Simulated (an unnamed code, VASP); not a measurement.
# HfS2: VASP beside the unnamed code, part 2 of 2

One calculation is typed for both programs; each brings its own data sets. How far apart do they land? Of the first pair: The cell is taken from a series of runs on this material, whose earlier steps may have relaxed, scaled, displaced or heated it; both programs get it as it stands.

VASP 6.6.1 and the unnamed code.

So far: Set-up; VASP: relaxation of cell and atoms, PBE with D3(BJ); the unnamed code: relaxation of cell and atoms, PBE with D3(BJ); Comparison; the unnamed code: relaxation, PBE with D3(BJ).

## Step 6: VASP: single point, PBE with D3(BJ), pair 2

Level of this step: PBE with D3(BJ); plane waves and PAW (Hf_pv, S) (VASP).

The same cell, functional, mesh and smearing now go to VASP, with its own data sets.

The input, INCAR:

```
SYSTEM = HfS2
PREC = Accurate
ENCUT = 500
EDIFF = 1E-06
NELM = 120
ISMEAR = -1
SIGMA = 0.02
LREAL = .FALSE.
ALGO = Normal
GGA = PE
IVDW = 12
NBANDS = 17
LASPH = .TRUE.
LORBIT = 11
LWAVE = .FALSE.
LCHARG = .FALSE.
ISIF = 2
GGA_COMPAT = .FALSE.
EFERMI = MIDGAP
KPAR = 2
```

The input, POSCAR:

```
HfS2
1.0
    3.6081760881      0.0000000000      0.0000000000
   -1.8040880440      3.1247721536      0.0000000000
    0.0000000000      0.0000000000      5.7090607200
Hf S
1 2
Direct
    0.0000000000      0.0000000000      0.0000000000
    0.6666666673      0.3333333327      0.7455099981
    0.3333333327      0.6666666673      0.2544900019
```

The input, KPOINTS:

```
Automatic mesh
0
Gamma
9 9 5
0 0 0
```

Potentials, in the order of the species: Hf_pv and S (PBE family, release 64).

Run with:

```
$ mpirun -np 2 vasp_std
```

Numbers of over 12 decimals in the logs are rounded to 6 here.

Output:

```text
[... set-up lines as in an earlier step ...]
 entering main loop
       N       E                     dE             d eps       ncg     rms          rms(c)
DAV:   1     0.891493280057E+02    0.89149E+02   -0.10755E+04  1700   0.112E+03
DAV:   2    -0.194654926251E+02   -0.10861E+03   -0.10594E+03  2231   0.239E+02
DAV:   3    -0.245598504356E+02   -0.50944E+01   -0.50780E+01  2308   0.455E+01
DAV:   4    -0.246188276734E+02   -0.58977E-01   -0.58948E-01  2338   0.568E+00
[...]
DAV:  12    -0.228523998703E+02    0.95280E-05   -0.41304E-05  2102   0.345E-02    0.281E-02
DAV:  13    -0.228524014312E+02   -0.15609E-05   -0.50377E-06  2270   0.133E-02    0.397E-03
DAV:  14    -0.228524015873E+02   -0.15608E-06   -0.42729E-07  1390   0.406E-03
   1 F= -.23885412E+02 E0= -.23885412E+02  d E =-.980592E-11
```

Parts of OUTCAR (step 6):

```text
 Edisp (eV)   -1.03301

  Total      -0.25408    -0.25408    -0.01935    -0.00000     0.00000    -0.00000
  in kB      -6.32427    -6.32427    -0.48152    -0.00000     0.00000    -0.00000
  external pressure =       -4.38 kB  Pullay stress =        0.00 kB

 POSITION                                       TOTAL-FORCE (eV/Angst)
 -----------------------------------------------------------------------------------
      0.00000      0.00000      0.00000         0.000000      0.000000      0.000000
      1.80409      1.04159      4.25616        -0.000000     -0.000000      0.064413
     -0.00000      2.08318      1.45290         0.000000      0.000000     -0.064413
 -----------------------------------------------------------------------------------
    total drift:                               -0.000000     -0.000000     -0.000000

  FREE ENERGIE OF THE ION-ELECTRON SYSTEM (eV)
  ---------------------------------------------------
  free  energy   TOTEN  =       -23.8854119530 eV

  energy  without entropy=      -23.8854119530  energy(sigma->0) =      -23.88541195

[... 1 part as in an earlier step ...]

[... 2 further parts left out ...]
[key lines of the parts left out:]
E-fermi :   4.2975
```

The run ends at a pressure of -0.44 GPa, with forces up to 0.064 eV/Å.

## Step 7: Comparison

What differs besides the data sets and the points named for the pairs above, as far as they apply: the data sets hold 38 valence electrons in the unnamed code (on its PAW soft_1 files) and 22 in VASP; the unnamed code's pressure holds a Pulay correction, VASP's none. Total energies have different zeros and are not compared.

The two programs side by side:

| quantity | unnamed code | VASP | difference |
| --- | --- | --- | --- |
| pressure (GPa) | 0.16 | -0.44 | +0.59 |
| gap on the k mesh (eV) | 0.828 | 0.853 | -0.025 |

Forces (eV/Å; atoms numbered as in POSCAR):

| atom | unnamed code x, y, z | VASP x, y, z |
| --- | --- | --- |
| Hf1 | 0.000, 0.000, 0.000 | 0.000, 0.000, 0.000 |
| S2 | 0.000, 0.000, -0.002 | 0.000, 0.000, 0.064 |
| S3 | 0.000, 0.000, 0.002 | 0.000, 0.000, -0.064 |

The forces differ by 31 meV/Å r.m.s., where the r.m.s. force is 0.001 eV/Å in the unnamed code and 0.030 eV/Å in VASP: the atoms lie near their places of rest in the unnamed code, so a percentage would say little (all taken over all components). A gap on the mesh is an upper bound, since the band edges may lie between its points; neither run holds spin-orbit coupling, which can move the band edges of a compound of Hf.

## Step 8: Further runs

Further runs change the set-up of one program: the unnamed code's method, potentials or start, or VASP's data sets, cutoff or form of LDA. The table gives the unnamed code less VASP for each quantity, since a change that brings one quantity closer may part another.

| run | r.m.s. force difference (meV/Å) | pressure (GPa) | gap on the k mesh (eV) |
| --- | --- | --- | --- |
| as above | 31 | 0.59 | -0.025 |
| VASP with the data sets Hf_sv and S and a cutoff of 600 eV | 24 | 0.45 | -0.027 |

## Step 9: unnamed code: relaxation, PBE with D3(BJ)

This run makes the geometry at which the two programs are then compared. The cell compared in this pair holds 65.55 Å³, against 64.37 Å³ for the pair before.

The structure compared here is the end of the unnamed-code relaxation.

The input, input.yaml:

```yaml
crystal:
  lattice:
    - [3.5974169175, 0.0, 0.0]
    - [-1.7987084587, 3.1154544386, 0.0]
    - [0.0, 0.0, 5.82439528]
  atoms:
    - { symbol: Hf, position: [0.0, 0.0, 0.0] }
    - { symbol: S, position: [0.6666667, 0.3333333, 0.7475164] }
    - { symbol: S, position: [0.3333333, 0.6666667, 0.2524836] }
kpoints:
  mp_grid: { grid: [9, 9, 5] }
scf:
  occupations: { method: fermi_dirac, width: 0.02 }
hamiltonian:
  xc: pbe
  pseudopotentials: { kind: paw, paw: { folder: soft_1 } }
  dispersion: d3bj
basis:
  ecutwfc: 600
output:
  forces: true
  stress: true
relax:
  f_tol: 0.005
  max_steps: 70
  cell: { stress_tol: 0.02, p_target: 0, fix: [c, alpha, beta, gamma] }
```

Run with:

```
$ dft run input.yaml --threads 4 --pin off --max-ram 10240MiB --backend cpu --events-out ev --progress --plain --runs-dir out
```

Output:

```text
[...]
Crystal: 3 atoms, lattice volume = 65.277 Å³
Basis set: ecut = 600 eV, 2189 PW (Γ), exchange–correlation on 60×60×96 points (8 copies of the dense FFT grid, shifted against one another)
Bands: 23, of which v1, the nominal top of the filled ones, is band 19 counted from 1 (18 counted from 0)
Symmetry: 4 space group operations
k-points: 115 of 405
[...]
0.000000      -0.000000      -0.383924
  P = ⅓ Tr σ = -0.1388 GPa (-1.388 kbar)
--- Relaxed structure (3 steps of the walk, 2 accepted, 1 SCFs on fresh bases) ---
[...]
cell:  # Å, volume = 65.5521 Å³
    - [3.604977, -2.892823767487067e-11, 0]
    - [-1.802488, 3.122001, 0]
    - [0, 0, 5.82439528]
  atoms:
    - { symbol: Hf, position: [0, 0, 0] }
    - { symbol: S, position: [0.666667, 0.333333, 0.749591] }
    - { symbol: S, position: [0.333333, 0.666667, 0.250409] }
[key lines of the parts left out:]
SCF converged after 8 iterations
Free energy (F): -17532.008034 eV
Fermi energy:    9.322693 eV
```

Together with a second run for the bands (not shown), it took 14 s on 4 threads of Intel Xeon Platinum 8488C (Sapphire Rapids), shared host.

## Step 10: VASP: single point, PBE with D3(BJ), pair 3

The same cell, functional, mesh and smearing now go to VASP, with its own data sets.

INCAR is that of step 6.

The input, POSCAR:

```
HfS2
1.0
    3.6049765694      0.0000000000      0.0000000000
   -1.8024882847      3.1220012892      0.0000000000
    0.0000000000      0.0000000000      5.8243952800
Hf S
1 2
Direct
    0.0000000000      0.0000000000      0.0000000000
    0.6666666666      0.3333333334      0.7495910565
    0.3333333334      0.6666666666      0.2504089435
```

KPOINTS is that of step 6.

Run with:

```
$ mpirun -np 2 vasp_std
```

Output:

```text
[... set-up lines as in an earlier step ...]
 entering main loop
       N       E                     dE             d eps       ncg     rms          rms(c)
DAV:   1     0.915011742337E+02    0.91501E+02   -0.10759E+04  1700   0.112E+03
DAV:   2    -0.193631441750E+02   -0.11086E+03   -0.10768E+03  2216   0.241E+02
DAV:   3    -0.245834495103E+02   -0.52203E+01   -0.52032E+01  2266   0.458E+01
DAV:   4    -0.246451037121E+02   -0.61654E-01   -0.61623E-01  2370   0.582E+00
[...]
DAV:  12    -0.228737885232E+02    0.12580E-04   -0.49693E-05  2111   0.380E-02    0.315E-02
DAV:  13    -0.228737903743E+02   -0.18511E-05   -0.58199E-06  2247   0.144E-02    0.477E-03
DAV:  14    -0.228737905932E+02   -0.21891E-06   -0.47163E-07  1451   0.427E-03
   1 F= -.23885330E+02 E0= -.23885330E+02  d E =-.919748E-12
```

OUTCAR, selected parts (step 10):

```text
 Edisp (eV)   -1.01154

  Total      -0.26049    -0.26049    -0.36802     0.00000     0.00000     0.00000
  in kB      -6.36669    -6.36669    -8.99494     0.00000     0.00000     0.00000
  external pressure =       -7.24 kB  Pullay stress =        0.00 kB

 POSITION                                       TOTAL-FORCE (eV/Angst)
 -----------------------------------------------------------------------------------
      0.00000      0.00000      0.00000         0.000000      0.000000      0.000000
      1.80249      1.04067      4.36591        -0.000000     -0.000000      0.065974
      0.00000      2.08133      1.45848         0.000000      0.000000     -0.065974
 -----------------------------------------------------------------------------------
    total drift:                               -0.000000     -0.000000      0.000000

  FREE ENERGIE OF THE ION-ELECTRON SYSTEM (eV)
  ---------------------------------------------------
  free  energy   TOTEN  =       -23.8853296191 eV

  energy  without entropy=      -23.8853296191  energy(sigma->0) =      -23.88532962

[... 1 part as in an earlier step ...]

[... 2 further parts left out ...]
[key lines of the parts left out:]
E-fermi :   4.0416
```

The run ends at a pressure of -0.72 GPa, with forces up to 0.066 eV/Å.

## Step 11: Comparison

What differs besides the data sets and the points named for the pairs above, as far as they apply: the data sets hold 38 valence electrons in the unnamed code (on its PAW soft_1 files) and 22 in VASP. Total energies have different zeros and are not compared.

Both answers:

| quantity | unnamed code | VASP | difference |
| --- | --- | --- | --- |
| pressure (GPa) | -0.14 | -0.72 | +0.59 |
| gap on the k mesh (eV) | 0.937 | 0.962 | -0.025 |

Forces (eV/Å; atoms numbered as in POSCAR):

| atom | unnamed code x, y, z | VASP x, y, z |
| --- | --- | --- |
| Hf1 | 0.000, 0.000, 0.000 | 0.000, 0.000, 0.000 |
| S2 | 0.000, 0.000, -0.001 | 0.000, 0.000, 0.066 |
| S3 | 0.000, 0.000, 0.001 | 0.000, 0.000, -0.066 |

The forces differ by 31 meV/Å r.m.s., where the r.m.s. force is 0.000 eV/Å in the unnamed code and 0.031 eV/Å in VASP: the atoms lie near their places of rest in the unnamed code, so a percentage would say little (all taken over all components). A gap on the mesh is an upper bound, since the band edges may lie between its points; neither run holds spin-orbit coupling, which can move the band edges of a compound of Hf.

## Step 12: Outcome

| Item | Value |
| --- | --- |
| difference in volume (relaxation of cell and atoms, PBE with D3(BJ)) | 0.65 % |
| r.m.s. force difference (single point, PBE with D3(BJ), pair 2) | 31 meV/Å |
| difference in pressure (single point, PBE with D3(BJ), pair 2) | 0.59 GPa |
| r.m.s. force difference (single point, PBE with D3(BJ), pair 3) | 31 meV/Å |
| difference in pressure (single point, PBE with D3(BJ), pair 3) | 0.59 GPa |

What this shows: The r.m.s. force difference is 31 meV/Å (single point, PBE with D3(BJ), pair 3), beyond the 12 meV/Å picked in this series as the mark of a large difference. The data sets hold unlike numbers of valence electrons (38 in the unnamed code and 22 in VASP), so part of the differences may come from the potentials. For single point, PBE with D3(BJ), pair 2, no further run moves any of the tabulated differences by more than a quarter of its size. What causes the difference of the single point, PBE with D3(BJ), pair 3 pair stays open here. 4 further pairs of this series are not shown here. Such differences can come from data sets, numerical settings and the points named under the comparisons, not from the functional's error against experiment.

[Lines on the potential files, build, host, timing and source positions are cut from VASP's logs without a mark.]

[Logs are printed without paths, hosts, clocks, repeated set-up lines and the standing remarks that a program may print on its own settings, such as how far it seeks lower states.]

[Hosts, paths, dates, database ids (printed as entryN), source tags and the programs' standing remarks are cut or masked in the printed files.]

[VASP runs that did not converge can be left out without a line of their own.]
